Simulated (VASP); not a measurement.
A convergence study with VASP on TlBr (CsCl type): one setting is varied, all else stays as given below, so the limit is that of these other settings.

```yaml
crystal:
  lattice:
    - [3.99000, 0.00000, 0.00000]
    - [0.00000, 3.99000, 0.00000]
    - [0.00000, 0.00000, 3.99000]
  atoms:
    - { symbol: Tl, position: [0.00000, 0.00000, 0.00000] }
    - { symbol: Br, position: [0.50000, 0.50000, 0.50000] }
```

Computed with PBE GGA, VASP's PBE PAW potentials (set 64) (plane waves; VASP). The tightest run used: 550 eV cut-off, 16×16×16 Γ-centred mesh, Gaussian smearing of 0.050 eV, potentials Tl_d Br.

```tsv
setting	E (eV/atom)	pressure (GPa)	irreducible k-points
1×1×1 mesh	-2.7647	-0.83	1
2×2×2 mesh	-2.5273	4.36	4
3×3×3 mesh	-2.7635	0.89	4
```

Task: These are the cheaper rows. Estimate the results at 16×16×16 mesh, and how far the last row shown lies from them.

Result: 
| quantity | tightest run | last row shown is off by |
|---|---|---|
| E (eV/atom) | -2.7680 | 0.0045 |
| pressure (GPa) | 1.01 | -0.11 |

Left out are rungs that failed or repeat a setting and relaxations that didn't move; long series are thinned to 24 rows.

The compound is TlBr in the CsCl type structure. The cell was not relaxed at this level.
